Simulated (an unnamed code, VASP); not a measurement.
# TiO2 in two plane-wave programs, part 2 of 2

One calculation is typed for both programs; each brings its own data sets. How far apart do they land? The cell is generated by rule, not measured, and may not be a known phase. Of the first pair: The cell is taken from a series of runs on this material, whose earlier steps may have relaxed, scaled, displaced or heated it; both programs get it as it stands.

VASP 6.6.1 and the unnamed code.

So far: Set-up; the unnamed code: relaxation of cell and atoms, LDA, pair 1; VASP: relaxation of cell and atoms, LDA, pair 1; Differences.

## Step 5: unnamed code: relaxation of cell and atoms, LDA, pair 2

Level of this step: the unnamed code beside VASP: Kohn-Sham DFT, plane waves, LDA (unnamed code).

The relaxed volume is the usual yardstick between codes: in a stiff, nearly cubic crystal its relative difference is about their pressure difference at one cell divided by the bulk modulus. Its start cell is another than that of the pair before, and may be another structure of the material.

The two relaxations start from unlike cells of this crystal, so only their ends are compared.

Input file input.yaml:

```yaml
crystal:
  lattice:
    - [2.90725, 0.0, 0.0]
    - [-1.45362, 2.51775, 0.0]
    - [0.0, 0.0, 4.70974]
  atoms:
    - { symbol: Ti, position: [0.0, 0.0, 0.0] }
    - { symbol: O, position: [0.333333, 0.666667, 0.25] }
    - { symbol: O, position: [0.666667, 0.333333, 0.75] }
kpoints:
  mp_grid: { grid: [9, 9, 4] }
hamiltonian:
  xc: lda
  pseudopotentials: { kind: nc, accuracy: standard }
scf:
  occupations: { method: gaussian, width: 0.1 }
output:
  forces: true
  stress: true
  eigenvalues: true
basis:
  ecutwfc: 1034.033
relax:
  adjacent_minimum: "off"
  f_tol: 0.05
  max_steps: 80
  cell: { stress_tol: 0.5 }
```

Command:

```sh
> dft run input.yaml --threads 4 --pin off --max-ram 16384MiB --backend cpu --events-out ev --progress --plain --runs-dir out
```

Numbers of over 12 decimals in the logs are rounded to 6 here.

What it wrote:

```text
[...]
--- Relaxed structure (4 steps of the walk, 4 accepted, 1 SCFs on fresh bases) ---
[...]
cell:  # Å, volume = 33.6511 Å³
    - [2.937163, -2.916455035873153e-6, 0]
    - [-1.468579, 2.543659, 0]
    - [0, 0, 4.504150]
  atoms:
    - { symbol: Ti, position: [0, 0, 0] }
    - { symbol: O, position: [0.333333, 0.666667, 0.210853] }
    - { symbol: O, position: [0.666667, 0.333333, 0.789147] }
[key lines of the parts left out:]
SCF converged after 4 iterations
Free energy (F): -2517.895980 eV
Fermi energy:    8.285138 eV
P = ⅓ Tr σ = -0.2922 GPa (-2.922 kbar)
```

Elapsed: 4.3 s, on 4 threads of Intel Xeon Platinum 8488C (Sapphire Rapids), shared host; peak memory 0.45 GiB.

## Step 6: VASP: relaxation of cell and atoms, LDA, pair 2

Its own start cell and the same functional (in two slightly different forms), mesh and smearing now go to VASP, with its own data sets.

Input file INCAR:

```
SYSTEM = TiO2
PREC = Accurate
ENCUT = 600
EDIFF = 1E-07
NELM = 120
ISMEAR = 0
SIGMA = 0.1
LREAL = .FALSE.
ALGO = Normal
GGA = CA
NBANDS = 18
LASPH = .TRUE.
LORBIT = 11
LWAVE = .FALSE.
LCHARG = .FALSE.
ISIF = 3
IBRION = 2
NSW = 80
EDIFFG = -0.005
GGA_COMPAT = .FALSE.
NELMIN = 4
EFERMI = MIDGAP
```

Input file POSCAR:

```
TiO2
1.0
    2.9402037187     -0.0000030350      0.0000000000
   -1.4700993318      2.5462926413      0.0000000000
    0.0000000000      0.0000000000      4.4443104063
Ti O
1 2
Direct
    0.0000000000      0.0000000000      0.0000000000
    0.3333334480      0.6666666667      0.2144827781
    0.6666665520      0.3333333333      0.7855172219
```

Input file KPOINTS:

```
Automatic mesh
0
Gamma
9 9 4
0 0 0
```

Potentials, in the order of the species: Ti_sv and O (LDA family, release 64).

Command:

```sh
> mpirun -np 1 vasp_std
```

What it wrote:

```text
[... set-up lines as in an earlier step ...]
 entering main loop
       N       E                     dE             d eps       ncg     rms          rms(c)
DAV:   1     0.274091715450E+03    0.27409E+03   -0.14278E+04  1548   0.169E+03
DAV:   2    -0.110715440839E+02   -0.28516E+03   -0.27423E+03  1730   0.444E+02
DAV:   3    -0.357182286325E+02   -0.24647E+02   -0.24407E+02  1762   0.134E+02
DAV:   4    -0.367873366118E+02   -0.10691E+01   -0.10677E+01  2258   0.253E+01
[...]
DAV:  14    -0.288962813752E+02    0.73281E-05   -0.47683E-05  1684   0.846E-02    0.747E-03
DAV:  15    -0.288962812988E+02    0.76456E-07   -0.27399E-06  1708   0.196E-02    0.183E-03
DAV:  16    -0.288962812514E+02    0.47359E-07   -0.28680E-07  1300   0.604E-03
   1 F= -.28896281E+02 E0= -.28896281E+02  d E =-.288963E+02
[... from here on, the cycles between the ionic steps are left out ...]
   2 F= -.28896284E+02 E0= -.28896284E+02  d E =-.262281E-05
   3 F= -.28896284E+02 E0= -.28896284E+02  d E =-.262746E-05
   4 F= -.28896286E+02 E0= -.28896286E+02  d E =-.202282E-05
   5 F= -.28896291E+02 E0= -.28896291E+02  d E =-.711687E-05
   6 F= -.28896297E+02 E0= -.28896297E+02  d E =-.130090E-04
   7 F= -.28896298E+02 E0= -.28896298E+02  d E =-.137281E-04
   8 F= -.28896295E+02 E0= -.28896295E+02  d E =-.112640E-04
   9 F= -.28896297E+02 E0= -.28896297E+02  d E =-.132660E-04
  10 F= -.28896298E+02 E0= -.28896298E+02  d E =-.136212E-04
  11 F= -.28896298E+02 E0= -.28896298E+02  d E =-.137460E-04
  12 F= -.28896302E+02 E0= -.28896302E+02  d E =-.420061E-05
 trial-energy change:   -0.000004  1 .order   -0.000004   -0.000005   -0.000003
 step:   2.0067(harm=  2.0067)  dis= 0.00126  next Energy=   -28.896304 (dE=-0.639E-05)
 reached required accuracy - stopping structural energy minimisation
```

OUTCAR, selected parts (step 6):

```text
  Total        0.0071345      0.0071345     -0.0024806     -0.0000000      0.0000000     -0.0000000
  in kB        0.3428706      0.3428706     -0.1192142     -0.0000000      0.0000000     -0.0000000
  external PRESSURE =       0.1888423 kB  Pullay stress =       0.0000000 kB

 POSITION                                       TOTAL-FORCE (eV/Angst)
 -----------------------------------------------------------------------------------
      1.46996      2.54603     -0.00000         0.000000     -0.000000      0.000000
      0.00000      1.69736      0.95355         0.000000     -0.000000     -0.002673
      1.46995      0.84868      3.50039        -0.000000      0.000000      0.002673
 -----------------------------------------------------------------------------------
    total drift:                                0.000000     -0.000000     -0.000000

  FREE ENERGIE OF THE ION-ELECTRON SYSTEM (eV)
  ---------------------------------------------------
  free  energy   TOTEN  =       -28.8963018255 eV

  energy  without entropy=      -28.8963018255  energy(sigma->0) =      -28.89630183

[... 2 parts as in an earlier step ...]

[... 2 further parts left out ...]
[key lines of the parts left out:]
E-fermi :   4.4573
```

## Step 7: Side by side

The two programs side by side:

| quantity | unnamed code | VASP | difference |
| --- | --- | --- | --- |
| volume (Å³) | 33.65 | 33.34 | +0.94 % |
| edge a after relaxation, in the typed setting (Å) | 2.937 | 2.940 | -0.09 % |
| edge c after relaxation, in the typed setting (Å) | 4.504 | 4.454 | +1.13 % |

## Step 8: Summary of results

```
difference in edge c after relaxation, in the typed setting (relaxation of cell and atoms, LDA, pair 1) : 1.1 %
difference in edge c after relaxation, in the typed setting (relaxation of cell and atoms, LDA, pair 2) : 1.1 %
```

In words: The difference in edge c after relaxation, in the typed setting is 1.1 % (relaxation of cell and atoms, LDA, pair 2), within the 1.2 % picked in this series as the mark of a large difference, as far as the stopping tolerances let one tell. How closely two codes agree says nothing of how well the functional describes the real material.

[Lines on the potential files, build, host, timing and source positions are cut from VASP's logs without a mark.]

[Logs are printed without paths, hosts, clocks, repeated set-up lines and the standing remarks that a program may print on its own settings, such as how far it seeks lower states.]

[Hosts, paths, dates, database ids (printed as entryN), source tags and the programs' standing remarks are cut or masked in the printed files.]

[VASP runs that did not converge can be left out without a line of their own.]
